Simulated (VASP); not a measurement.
# P in VASP: notebook

Runs on P. Level: HSE06. Tasks: single point.

Program: VASP 6.6.1. These are calculated values, not measurements. Logs are shortened: lines on timing, memory, paths and dates and some standing lists are left out, and cuts for length are marked.

## (1) The cell of the first run

The cell holds a slab with vacuum, 4 atoms: a = 3.257 Å, b = 3.257 Å, c = 23.823 Å, α = 90.00°, β = 90.00°, γ = 120.00°.

## (2) Single point, HSE06

File POSCAR:

```
P
1.0
    3.2572614148      0.0000000000      0.0000000000
   -1.6286307074      2.8208711320      0.0000000000
    0.0000000000      0.0000000000     23.8234973553
P
4
Direct
    0.6666666667      0.3333333333      0.3777782861
    0.3333333333      0.6666666667      0.4299479883
    0.0000000000      0.0000000000      0.5700520117
    0.6666666667      0.3333333333      0.6222217139
```

File INCAR.step1:

```
SYSTEM = P
PREC     = Accurate       ! precision mode
ENCUT    = 520            ! plane-wave cutoff, eV
EDIFF    = 1E-5           ! SCF threshold, eV
ISMEAR   = -1             ! smearing method
SIGMA    = 0.02585        ! smearing width, eV
LREAL    = .False.        ! projectors in reciprocal space
LASPH    = .True.         ! aspherical terms in the spheres
NELM     = 60             ! most SCF steps
ALGO     = Normal         ! electronic algorithm
ISIF     = 2              ! what is computed and relaxed
LWAVE    = .True.         ! write WAVECAR
LCHARG   = .False.        ! write CHGCAR
LDIPOL   = .True.       
IDIPOL   = 3            
DIPOL    = 0.5 0.5 0.500
NBANDS   = 18             ! bands
GGA      = PE             ! functional
EFIELD   = -0.1         
LUSENCCL = .False.
```

File INCAR.step2:

```
SYSTEM = P
PREC     = Accurate       ! precision mode
ENCUT    = 520            ! plane-wave cutoff, eV
EDIFF    = 1E-6           ! SCF threshold, eV
ISMEAR   = -1             ! smearing method
SIGMA    = 0.02585        ! smearing width, eV
LREAL    = .False.        ! projectors in reciprocal space
LASPH    = .True.         ! aspherical terms in the spheres
NELM     = 60             ! most SCF steps
ALGO     = Normal         ! electronic algorithm
ISIF     = 2              ! what is computed and relaxed
LWAVE    = .False.        ! write WAVECAR
LCHARG   = .False.        ! write CHGCAR
LDIPOL   = .True.       
IDIPOL   = 3            
DIPOL    = 0.5 0.5 0.500
GGA      = PE             ! functional
LHFCALC  = .True.         ! exact exchange
HFSCREEN = 0.2079         ! screening, 1/A
PRECFOCK = Normal       
NBANDS   = 18             ! bands
ISTART   = 1            
EFIELD   = -0.1         
LUSENCCL = .False.
```

File KPOINTS:

```
regular mesh
0
Gamma
  6 6 1
  0 0 0
```

Potentials or basis: VASP PAW PBE potentials, release 64 (P).

Command:

```bash
$ cat potpaw_PBE.64/P/POTCAR > POTCAR
$ cp INCAR.step1 INCAR
$ mpirun -np 1 vasp_std > vasp.out
$ cp INCAR.step2 INCAR
$ mpirun -np 1 vasp_std > vasp.out
```

OUTCAR:

```text
SYSTEM = P
   PREC = Accurate
   ENCUT = 520
   EDIFF = 1E-6
   ISMEAR = -1
   LREAL = .False.
   LASPH = .True.
   NELM = 60
   ISIF = 2
   GGA = PE
   LHFCALC = .True.
   HFSCREEN = 0.2079
   PRECFOCK = Normal
   ISTART = 1

 ion  position               nearest neighbor table
   1  0.667  0.333  0.378-   2 2.25   2 2.25   2 2.25
   2  0.333  0.667  0.430-   1 2.25   1 2.25   1 2.25
   3  0.000  0.000  0.570-   4 2.25   4 2.25   4 2.25
   4  0.667  0.333  0.622-   3 2.25   3 2.25   3 2.25

  LATTYP: Found a hexagonal cell.
 ALAT       =     3.2572614148
 C/A-ratio  =     7.3139654211

  Lattice vectors:

 A1 = (   3.2572614148,   0.0000000000,   0.0000000000)
 A2 = (  -1.6286307074,   2.8208711320,   0.0000000000)
 A3 = (   0.0000000000,   0.0000000000,  23.8234973553)

Analysis of symmetry for initial positions (statically):
=====================================================================
 Subroutine PRICEL returns:
 Original cell was already a primitive cell.

 Routine SETGRP: Setting up the symmetry group for a
 hexagonal supercell.

 Subroutine GETGRP returns: Found 12 space group operations
 (whereof  6 operations were pure point group operations)
 out of a pool of 24 trial point group operations.

The static configuration has the point symmetry C_3v.
 The point group associated with its full space group is D_3d.

Analysis of symmetry for dynamics (positions and initial velocities):
=====================================================================
 An external electric field (EFIELD) may reduce the allowed symmetry operations
 Subroutine PRICEL returns:
 Original cell was already a primitive cell.

 Routine SETGRP: Setting up the symmetry group for a
 hexagonal supercell.

 Subroutine GETGRP returns: Found  6 space group operations
 (whereof  6 operations were pure point group operations)
 out of a pool of 24 trial point group operations.

The dynamic configuration has the point symmetry C_3v.

 Subroutine INISYM returns: Found  6 space group operations
 (whereof  6 operations are pure point group operations),
 and found     1 'primitive' translations

----------------------------------------------------------------------------------------

                                     Primitive cell

  volume of cell :     218.8978

  direct lattice vectors                    reciprocal lattice vectors
     3.257261415  0.000000000  0.000000000     0.307006369  0.177250210 -0.000000000
    -1.628630707  2.820871132  0.000000000     0.000000000  0.354500420  0.000000000
     0.000000000  0.000000000 23.823497355     0.000000000 -0.000000000  0.041975365

  length of vectors
     3.257261415  3.257261415 23.823497355     0.354500420  0.354500420  0.041975365

  position of ions in fractional coordinates (direct lattice)
     0.666666667  0.333333333  0.377778286
     0.333333333  0.666666667  0.429947988
     0.000000000  0.000000000  0.570052012
     0.666666667  0.333333333  0.622221714

  ion indices of the primitive-cell ions
   primitive index   ion index
                 1           1
                 2           2
                 3           3
                 4           4

----------------------------------------------------------------------------------------

 KPOINTS: regular mesh

Automatic generation of k-mesh.
 Grid dimensions read from file:
 generate k-points for:    6    6    1

 Generating k-lattice:

  Cartesian coordinates                     Fractional coordinates (reciprocal lattice)
     0.051167728  0.029541702 -0.000000000     0.166666667  0.000000000  0.000000000
     0.000000000  0.059083403  0.000000000     0.000000000  0.166666667  0.000000000
     0.000000000 -0.000000000  0.041975365     0.000000000  0.000000000  1.000000000

  Length of vectors
     0.059083403  0.059083403  0.041975365

  Shift w.r.t. Gamma in fractional coordinates (k-lattice)
     0.000000000  0.000000000  0.000000000

 Subroutine IBZKPT returns following result:
 ===========================================

 Found      7 irreducible k-points:

 Following reciprocal coordinates:
            Coordinates               Weight
  0.000000  0.000000  0.000000      1.000000
  0.166667  0.000000  0.000000      6.000000
  0.333333  0.000000  0.000000      6.000000
  0.500000  0.000000  0.000000      3.000000
  0.166667  0.166667  0.000000      6.000000
  0.333333  0.166667  0.000000     12.000000
  0.333333  0.333333  0.000000      2.000000
   k-points           NKPTS =      7   k-points in BZ     NKDIM =     36   number of bands    NBANDS=     18
   number of dos      NEDOS =    301   number of ions     NIONS =      4
   total plane-waves  NPLWV = 103680
   dimension x,y,z NGX =    24 NGY =   24 NGZ =  180
   dimension x,y,z NGXF=    48 NGYF=   48 NGZF=  360
   ions per type =               4
   NGX,Y,Z   is equivalent  to a cutoff of  12.25, 12.25, 12.56 a.u.
   NGXF,Y,Z  is equivalent  to a cutoff of  24.50, 24.50, 25.12 a.u.
 SYSTEM =  P
   PREC   = accura    normal or accurate (medium, high low for compatibility)
   ISTART =      1    job   : 0-new  1-cont  2-samecut
   ICHARG =      0    charge: 1-file 2-atom 10-const
   ISPIN  =      1    spin polarized calculation?
   LNONCOLLINEAR =      F non collinear calculations
   LSORBIT =      F    spin-orbit coupling
   LASPH  =      T    aspherical Exc in radial PAW
   ENCUT  =  520.0 eV  38.22 Ry    6.18 a.u.   6.06  6.06 44.30*2*pi/ulx,y,z
   NELM   =     60;   NELMIN=  2; NELMDL=  0     # of ELM steps
   EDIFF  = 0.1E-05   stopping-criterion for ELM
   LREAL  =      F    real-space projection
   EDIFFG = 0.1E-04   stopping-criterion for IOM
   NSW    =      0    number of steps for IOM
   IBRION =     -1    ionic relax: 0-MD 1-quasi-New 2-CG
   NFREE  =      0    steps in history (QN), initial steepest desc. (CG)
   ISIF   =      2    stress and relaxation
   ISYM   =      3    0-nonsym 1-usesym 2-fastsym
   POTIM  = 0.5000    time-step for ionic-motion
   TEBEG  =    0.0;   TEEND  =   0.0 temperature during run
   PSTRESS=    0.0 pullay stress
   NELECT =      20.0000    total number of electrons
   NUPDOWN=      -1.0000    fix difference up-down
   EMIN   =  10.00;   EMAX   =-10.00  energy-range for DOS
   EFERMI =   0.00;   METHOD = LEGACY
   ISMEAR =    -1;   SIGMA  =   0.03  broadening in eV -4-tet -1-fermi 0-gaus
   EFERMI_NEDOS =   21; number of points for ismear=-14 and -15
   IALGO  =     38    algorithm
   IMIX   =      1    mixing-type and parameters
     AMIX     =   0.40;   BMIX     =  1.00
     AMIX_MAG =   1.60;   BMIX_MAG =  1.00
  volume/ion in A,a.u.               =      54.72       369.30
  Fermi-wavevector in a.u.,A,eV,Ry     =   0.737346  1.393381  7.397194  0.543678
  Thomas-Fermi vector in A             =   1.831005
   LORBIT       =      0    0 simple, 1 ext, 2 COOP (PROOUT), +10 PAW based schemes
   GGA     = PE    functional components
   LHFCALC =     T    Hartree Fock is set to
   PRECFOCK=normal    Normal, Fast or Accurate (Low or Medium for compatibility)
   ENCUT4O =  -1.0   cutoff for four orbital integrals eV
   NKREDX  =     1    reduce k-point grid by
   NKREDY  =     1    reduce k-point grid by
   NKREDZ  =     1    reduce k-point grid by
   AEXX    =    0.2500 exact exchange contribution
   HFSCREEN=    0.2079 screening length (either q_TF or 0.3 A-1)
   HFSCREENC=   0.2079 screening length for correlation (either q_TF or 0.3 A-1)
   ENCUTFOCK=  -1.0 apply spherical cutoff to Coloumb kernel
   IVDW    =     0    specifies the selected vdW correction
   LEPSILON=     F    determine dielectric tensor
   LRPA    =     F    only Hartree local field effects (RPA)
 non-spin polarized calculation
  energy-cutoff  :      520.00
  volume of cell :      218.90
 maximum number of plane-waves:      5970
  NGX = 20; NGY = 20; NGZ =140

 number of electron      19.9999997 magnetization

 dipolmoment           0.000000      0.000000     -0.038615 electrons x Angstroem

 Free energy of the ion-electron system (eV)
  ---------------------------------------------------
  ext. energy  EPLUGINS =         0.00000000
  ---------------------------------------------------
  free energy    TOTEN  =       -25.59403925 eV

  energy without entropy =      -25.59403925  energy(sigma->0) =      -25.59403925

 E-fermi :  -1.5577     XC(G=0):  -3.3046

 val. band max:       -2.1545915026   @ k =   0.1667   0.0000   0.0000
 cond. band min:      -0.1396455429   @ k =   0.3333   0.0000   0.0000
 fundamental gap:      2.0149459597
 Fermi energy:        -1.5577082375

 k-point     1 :       0.0000    0.0000    0.0000
  band No.  band energies     occupation
      1     -18.4570      2.00000
      2     -18.3421      2.00000
      3     -10.3692      2.00000
      4      -9.6059      2.00000
      5      -3.9734      2.00000
      6      -2.7575      2.00000
[... 10 lines left out ...]
     17       3.3400      0.00000
     18       3.9302      0.00000

 k-point     2 :       0.1667    0.0000    0.0000
  band No.  band energies     occupation
      1     -17.9579      2.00000
      2     -17.8439      2.00000
      3     -10.0165      2.00000
      4      -9.3241      2.00000
      5      -5.5063      2.00000
      6      -5.3873      2.00000
[... 10 lines left out ...]
     17       4.3414      0.00000
     18       4.6604      0.00000

 k-point     3 :       0.3333    0.0000    0.0000
  band No.  band energies     occupation
      1     -16.5136      2.00000
      2     -16.4039      2.00000
      3     -10.5441      2.00000
      4     -10.3717      2.00000
      5      -7.5721      2.00000
      6      -6.9849      2.00000
[... 10 lines left out ...]
     17       5.2299      0.00000
     18       5.5808      0.00000

 k-point     4 :       0.5000    0.0000    0.0000
  band No.  band energies     occupation
      1     -14.9253      2.00000
      2     -14.8425      2.00000
      3     -12.6890      2.00000
      4     -12.5627      2.00000
      5      -6.3654      2.00000
      6      -6.1712      2.00000
[... 10 lines left out ...]
     17       4.5663      0.00000
     18       5.0267      0.00000

 k-point     5 :       0.1667    0.1667    0.0000
  band No.  band energies     occupation
      1     -16.9800      2.00000
      2     -16.8683      2.00000
      3      -9.8757      2.00000
      4      -9.5461      2.00000
      5      -7.2174      2.00000
      6      -6.7903      2.00000
[... 10 lines left out ...]
     17       4.6501      0.00000
     18       4.8853      0.00000

 k-point     6 :       0.3333    0.1667    0.0000
  band No.  band energies     occupation
      1     -15.1897      2.00000
      2     -15.0888      2.00000
      3     -11.8991      2.00000
      4     -11.7885      2.00000
      5      -7.2719      2.00000
      6      -7.0923      2.00000
[... 10 lines left out ...]
     17       5.3388      0.00000
     18       5.8703      0.00000

 k-point     7 :       0.3333    0.3333    0.0000
  band No.  band energies     occupation
      1     -13.3976      2.00000
      2     -13.3927      2.00000
      3     -13.3166      2.00000
      4     -13.3054      2.00000
      5      -8.6237      2.00000
      6      -8.5414      2.00000
[... 10 lines left out ...]
     17       6.8618      0.00000
     18       6.9544      0.00000

------------------------ aborting loop because EDIFF is reached ----------------------------------------

 vacuum level on the upper side and lower side of the slab       (xc-potential included)         0.793        -0.793

  FORCE on cell =-STRESS in cart. coord.  units (eV):
  Direction    XX          YY          ZZ          XY          YZ          ZX
  --------------------------------------------------------------------------------------
  -------------------------------------------------------------------------------------
  Total       -0.1377284     -0.1377284     -0.9002272      0.0000000      0.0000000     -0.0000000
  in kB       -1.0080750     -1.0080750     -6.5890278      0.0000000      0.0000000     -0.0000000
  external PRESSURE =      -2.8683926 kB  Pullay stress =       0.0000000 kB

 VOLUME and BASIS-vectors are now :
 -----------------------------------------------------------------------------
  energy-cutoff  :      520.00
  volume of cell :      218.90
      direct lattice vectors                 reciprocal lattice vectors
     3.257261415  0.000000000  0.000000000     0.307006369  0.177250210 -0.000000000
    -1.628630707  2.820871132  0.000000000     0.000000000  0.354500420  0.000000000
     0.000000000  0.000000000 23.823497355     0.000000000 -0.000000000  0.041975365

 POSITION                                       TOTAL-FORCE (eV/Angst)
 -----------------------------------------------------------------------------------
      1.62863      0.94029      9.00000        -0.000000     -0.000000      0.539824
     -0.00000      1.88058     10.24286        -0.000000     -0.000000     -0.688524
      0.00000      0.00000     13.58063        -0.000000     -0.000000      0.686632
      1.62863      0.94029     14.82350         0.000000      0.000000     -0.537932
 -----------------------------------------------------------------------------------
    total drift:                               -0.000001      0.000001      0.000221

  FREE ENERGIE OF THE ION-ELECTRON SYSTEM (eV)
  ---------------------------------------------------
  free  energy   TOTEN  =       -25.5940392483 eV

  energy  without entropy=      -25.5940392483  energy(sigma->0) =      -25.59403925

 vacuum level on the upper side and lower side of the slab         4.743         3.173
```

Wall time 3.4 min (1 × NVIDIA H100 80GB with 1 thread of AMD EPYC 7R13 (Zen 3), shared host); peak memory 1.3 GiB.

Results:

```
Free energy            : -25.5940 eV
Largest force          : 0.689 eV/Å
Band gap on the k mesh : 2.02 eV (least direct gap 2.59 eV)
```

Forces in eV/Å, atoms in the order of the input:
```
P    0.000  0.000  0.540
P    0.000  0.000 -0.689
P    0.000  0.000  0.687
P    0.000  0.000 -0.538
```

Levels at points of the mesh, in eV from the valence-band top:
```csv
k point,band 8,band 9,band 10,band 11,band 12,band 13
"(0.00, 0.00, 0.00)",-0.52,-0.52,-0.14,4.37,4.37,4.47
"(0.50, 0.00, 0.00)",-2.93,-2.43,-1.70,2.20,2.42,3.12
```

Caveat: the PAW data sets were made with another functional, which shifts forces and pressure a little.

(Part 1 of 2 ends here.)
